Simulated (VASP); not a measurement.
```yaml
crystal:
  lattice:
    - [3.00135, 0.00000, 0.00000]
    - [0.00000, 3.00135, 0.00000]
    - [0.00000, 0.00000, 3.00135]
  atoms:
    - { symbol: Al, position: [0.50000, 0.50000, 0.50000] }
    - { symbol: Ru, position: [0.00000, 0.00000, 0.00000] }
```

The numbers are results of PBE GGA, VASP's PBE PAW potentials (set 64) (plane waves; VASP), not measurements. Run with 480 eV cut-off, 16×16×16 Γ-centred mesh, first-order Methfessel-Paxton smearing of 0.10 eV, potentials Al Ru_pv.

Each row applies one change to this cell, which was relaxed at other settings and keeps the small stress of the first row; at a fixed cut-off the stress holds a Pulay part, so it need not integrate to ΔE exactly. Stress is in GPa, positive when the cell is compressed.

```csv
change,ΔE (meV/atom),σxx,σyy,σzz,"largest shear component, with its sign (GPa)",largest force (eV/Å)
none,0.0,0.48,0.48,0.48,0.00,0.000
isotropic strain of +0.5 %,1.2,-2.51,-2.51,-2.51,0.00,0.000
isotropic strain of -0.5 %,2.7,3.69,3.69,3.69,0.00,0.000
isotropic strain of +1.0 %,6.2,-5.29,-5.29,-5.29,0.00,0.000
isotropic strain of -1.0 %,9.5,7.13,7.13,7.13,0.00,0.000
isotropic strain of +1.5 %,14.7,-7.87,-7.87,-7.87,0.00,0.000
isotropic strain of -1.5 %,20.6,10.82,10.82,10.82,0.00,0.000
isotropic strain of +2.0 %,26.5,-10.27,-10.27,-10.27,0.00,0.000
isotropic strain of -2.0 %,36.3,14.77,14.77,14.77,0.00,0.000
isotropic strain of +2.5 %,41.5,-12.49,-12.49,-12.49,0.00,0.000
isotropic strain of -2.5 %,56.8,19.00,19.00,19.00,0.00,0.000
isotropic strain of +3.0 %,59.5,-14.55,-14.55,-14.55,0.00,0.000
isotropic strain of -3.0 %,82.3,23.53,23.53,23.53,0.00,0.000
```

Failed runs are left out, and for metals the shear rows, which the mesh's noise covers.

The compound is RuAl in the CsCl type structure. The electron count is odd and the run is not spin-polarised, which forces a metal.
